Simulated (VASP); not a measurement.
OSZICAR of a VASP run on Ge43H16Si:

### OSZICAR
```
...
DAV:   4    -0.247329908388E+03   -0.47102E-06   -0.10152E-06   740   0.258E-03
  21 F= -.24732991E+03 E0= -.24732991E+03  d E =-.688026E-03
       N       E                     dE             d eps       ncg     rms          rms(c)
DAV:   1    -0.247330341906E+03   -0.43399E-03   -0.36601E-02  1270   0.465E-01    0.559E-02
DAV:   2    -0.247330482409E+03   -0.14050E-03   -0.16628E-03  1548   0.853E-02    0.295E-02
DAV:   3    -0.247330476859E+03    0.55494E-05   -0.40847E-05  1260   0.153E-02    0.173E-02
DAV:   4    -0.247330478014E+03   -0.11550E-05   -0.25797E-05  1060   0.111E-02
  22 F= -.24733048E+03 E0= -.24733048E+03  d E =-.569627E-03
       N       E                     dE             d eps       ncg     rms          rms(c)
DAV:   1    -0.247330478558E+03   -0.16991E-05   -0.21064E-05   892   0.122E-02    0.242E-03
DAV:   2    -0.247330478780E+03   -0.22146E-06   -0.16128E-06   740   0.353E-03    0.146E-03
DAV:   3    -0.247330479051E+03   -0.27060E-06   -0.48846E-07   740   0.196E-03    0.490E-04
DAV:   4    -0.247330479246E+03   -0.19592E-06   -0.19666E-07   740   0.124E-03
  23 F= -.24733048E+03 E0= -.24733048E+03  d E =-.570859E-03
       N       E                     dE             d eps       ncg     rms          rms(c)
DAV:   1    -0.247330782580E+03   -0.30353E-03   -0.26899E-02  1277   0.402E-01    0.474E-02
DAV:   2    -0.247330876462E+03   -0.93882E-04   -0.11328E-03  1540   0.681E-02    0.235E-02
DAV:   3    -0.247330872985E+03    0.34763E-05   -0.28566E-05  1164   0.125E-02    0.133E-02
DAV:   4    -0.247330874336E+03   -0.13504E-05   -0.18150E-05   964   0.899E-03
  24 F= -.24733087E+03 E0= -.24733087E+03  d E =-.395089E-03
       N       E                     dE             d eps       ncg     rms          rms(c)
DAV:   1    -0.247330875862E+03   -0.28771E-05   -0.94984E-05  1324   0.236E-02    0.367E-03
DAV:   2    -0.247330876507E+03   -0.64439E-06   -0.45601E-06   740   0.485E-03    0.196E-03
DAV:   3    -0.247330876863E+03   -0.35639E-06   -0.77551E-07   740   0.216E-03    0.864E-04
DAV:   4    -0.247330877125E+03   -0.26214E-06   -0.24931E-07   740   0.127E-03
  25 F= -.24733088E+03 E0= -.24733088E+03  d E =-.397879E-03
       N       E                     dE             d eps       ncg     rms          rms(c)
DAV:   1    -0.247331108913E+03   -0.23205E-03   -0.17962E-02  1270   0.327E-01    0.390E-02
DAV:   2    -0.247331173407E+03   -0.64494E-04   -0.76806E-04  1540   0.573E-02    0.204E-02
DAV:   3    -0.247331170870E+03    0.25377E-05   -0.18462E-05  1028   0.104E-02    0.119E-02
DAV:   4    -0.247331171554E+03   -0.68401E-06   -0.13408E-05   868   0.814E-03
  26 F= -.24733117E+03 E0= -.24733117E+03  d E =-.294428E-03
       N       E                     dE             d eps       ncg     rms          rms(c)
DAV:   1    -0.247331172685E+03   -0.18153E-05   -0.64559E-05  1300   0.194E-02    0.313E-03
DAV:   2    -0.247331173142E+03   -0.45693E-06   -0.35368E-06   740   0.434E-03    0.171E-03
DAV:   3    -0.247331173394E+03   -0.25174E-06   -0.65380E-07   740   0.197E-03    0.783E-04
DAV:   4    -0.247331173595E+03   -0.20160E-06   -0.23096E-07   740   0.118E-03
  27 F= -.24733117E+03 E0= -.24733117E+03  d E =-.296470E-03
       N       E                     dE             d eps       ncg     rms          rms(c)
DAV:   1    -0.247331355498E+03   -0.18210E-03   -0.16748E-02  1284   0.312E-01    0.383E-02
DAV:   2    -0.247331425414E+03   -0.69917E-04   -0.82514E-04  1556   0.582E-02    0.195E-02
DAV:   3    -0.247331423127E+03    0.22874E-05   -0.20351E-05  1028   0.107E-02    0.115E-02
DAV:   4    -0.247331423592E+03   -0.46504E-06   -0.12405E-05   836   0.774E-03
  28 F= -.24733142E+03 E0= -.24733142E+03  d E =-.249997E-03
       N       E                     dE             d eps       ncg     rms          rms(c)
DAV:   1    -0.247331424186E+03   -0.10587E-05   -0.12620E-04  1340   0.274E-02    0.348E-03
DAV:   2    -0.247331424480E+03   -0.29445E-06   -0.47751E-06   740   0.487E-03    0.177E-03
DAV:   3    -0.247331424537E+03   -0.56913E-07   -0.71140E-07   740   0.209E-03    0.798E-04
DAV:   4    -0.247331424644E+03   -0.10754E-06   -0.29798E-07   698   0.124E-03
  29 F= -.24733142E+03 E0= -.24733142E+03  d E =-.251049E-03
       N       E                     dE             d eps       ncg     rms          rms(c)
DAV:   1    -0.247331523829E+03   -0.99292E-04   -0.13978E-02  1284   0.283E-01    0.352E-02
DAV:   2    -0.247331584321E+03   -0.60492E-04   -0.71699E-04  1556   0.550E-02    0.182E-02
DAV:   3    -0.247331582286E+03    0.20349E-05   -0.17177E-05   956   0.101E-02    0.108E-02
DAV:   4    -0.247331582650E+03   -0.36435E-06   -0.11291E-05   772   0.774E-03
  30 F= -.24733158E+03 E0= -.24733158E+03  d E =-.158006E-03
       N       E                     dE             d eps       ncg     rms          rms(c)
DAV:   1    -0.247331596452E+03   -0.14166E-04   -0.78545E-04  1291   0.674E-02    0.827E-03
DAV:   2    -0.247331599069E+03   -0.26166E-05   -0.36021E-05  1052   0.128E-02    0.426E-03
DAV:   3    -0.247331598982E+03    0.86647E-07   -0.22998E-06   719   0.368E-03    0.237E-03
DAV:   4    -0.247331599016E+03   -0.34000E-07   -0.98240E-07   719   0.229E-03
  31 F= -.24733160E+03 E0= -.24733160E+03  d E =-.174372E-03
       N       E                     dE             d eps       ncg     rms          rms(c)
DAV:   1    -0.247331699939E+03   -0.10096E-03   -0.66927E-03  1291   0.200E-01    0.246E-02
DAV:   2    -0.247331728483E+03   -0.28544E-04   -0.34571E-04  1564   0.377E-02    0.117E-02
DAV:   3    -0.247331727843E+03    0.63987E-06   -0.88892E-06   860   0.707E-03    0.689E-03
DAV:   4    -0.247331728114E+03   -0.27126E-06   -0.48086E-06   740   0.507E-03
  32 F= -.24733173E+03 E0= -.24733173E+03  d E =-.129098E-03
       N       E                     dE             d eps       ncg     rms          rms(c)
DAV:   1    -0.247331728399E+03   -0.55601E-06   -0.99491E-06   756   0.806E-03    0.129E-03
DAV:   2    -0.247331728490E+03   -0.90451E-07   -0.92496E-07   719   0.260E-03    0.833E-04
DAV:   3    -0.247331728535E+03   -0.45156E-07   -0.18935E-07   712   0.126E-03    0.366E-04
DAV:   4    -0.247331728581E+03   -0.46098E-07   -0.75726E-08   698   0.773E-04
  33 F= -.24733173E+03 E0= -.24733173E+03  d E =-.129565E-03
       N       E                     dE             d eps       ncg     rms          rms(c)
DAV:   1    -0.247331764917E+03   -0.36383E-04   -0.58343E-03  1284   0.183E-01    0.237E-02
DAV:   2    -0.247331794097E+03   -0.29180E-04   -0.34401E-04  1548   0.366E-02    0.108E-02
DAV:   3    -0.247331793492E+03    0.60537E-06   -0.79170E-06   860   0.678E-03    0.649E-03
DAV:   4    -0.247331793619E+03   -0.12763E-06   -0.46859E-06   748   0.499E-03
  34 F= -.24733179E+03 E0= -.24733179E+03  d E =-.650386E-04
       N       E                     dE             d eps       ncg     rms          rms(c)
DAV:   1    -0.247331805457E+03   -0.11965E-04   -0.32101E-04  1326   0.430E-02    0.552E-03
DAV:   2    -0.247331806719E+03   -0.12623E-05   -0.16573E-05   776   0.849E-03    0.256E-03
DAV:   3    -0.247331806734E+03   -0.15202E-07   -0.13831E-06   698   0.285E-03    0.138E-03
DAV:   4    -0.247331806761E+03   -0.26467E-07   -0.44412E-07   698   0.154E-03
  35 F= -.24733181E+03 E0= -.24733181E+03  d E =-.781802E-04
       N       E                     dE             d eps       ncg     rms          rms(c)
DAV:   1    -0.247331859329E+03   -0.52594E-04   -0.39409E-03  1284   0.149E-01    0.195E-02
DAV:   2    -0.247331879039E+03   -0.19710E-04   -0.23154E-04  1572   0.305E-02    0.943E-03
DAV:   3    -0.247331878374E+03    0.66440E-06   -0.48870E-06   812   0.559E-03    0.565E-03
DAV:   4    -0.247331878236E+03    0.13811E-06   -0.35208E-06   740   0.439E-03
  36 F= -.24733188E+03 E0= -.24733188E+03  d E =-.714754E-04
       N       E                     dE             d eps       ncg     rms          rms(c)
DAV:   1    -0.247331879391E+03   -0.10166E-05   -0.64578E-05  1276   0.191E-02    0.255E-03
DAV:   2    -0.247331879612E+03   -0.22083E-06   -0.30679E-06   698   0.392E-03    0.129E-03
DAV:   3    -0.247331879647E+03   -0.34735E-07   -0.46477E-07   698   0.163E-03    0.620E-04
DAV:   4    -0.247331879682E+03   -0.34933E-07   -0.16573E-07   677   0.949E-04
  37 F= -.24733188E+03 E0= -.24733188E+03  d E =-.729206E-04
       N       E                     dE             d eps       ncg     rms          rms(c)
DAV:   1    -0.247331931269E+03   -0.51622E-04   -0.25981E-03  1284   0.117E-01    0.162E-02
DAV:   2    -0.247331946287E+03   -0.15018E-04   -0.17265E-04  1548   0.265E-02    0.805E-03
DAV:   3    -0.247331945851E+03    0.43601E-06   -0.32066E-06   780   0.450E-03    0.495E-03
DAV:   4    -0.247331945630E+03    0.22088E-06   -0.22529E-06   740   0.362E-03
  38 F= -.24733195E+03 E0= -.24733195E+03  d E =-.659487E-04
       N       E                     dE             d eps       ncg     rms          rms(c)
DAV:   1    -0.247331947727E+03   -0.18755E-05   -0.44089E-05  1156   0.154E-02    0.215E-03
DAV:   2    -0.247331947932E+03   -0.20516E-06   -0.25235E-06   719   0.362E-03    0.109E-03
DAV:   3    -0.247331947981E+03   -0.48744E-07   -0.34806E-07   719   0.141E-03    0.547E-04
DAV:   4    -0.247331948032E+03   -0.51094E-07   -0.12155E-07   677   0.820E-04
  39 F= -.24733195E+03 E0= -.24733195E+03  d E =-.683501E-04
```

### Question
Which electronic solver shows in the log?

### Answer
It is blocked Davidson (ALGO = Normal, or the opening steps of other solvers). The INCAR had ALGO = Normal.

### Question
Can the final energy be trusted as converged?

### Answer
The run converged. It stopped with EDIFF = 1E-5, NELM = 100, NSW = 120 and EDIFFG = -0.03 after 39 ionic steps (PBE GGA, plane waves, VASP's PBE PAW potentials (set 64)).

The cell is a thin slab with vacuum, built from Ge (diamond).
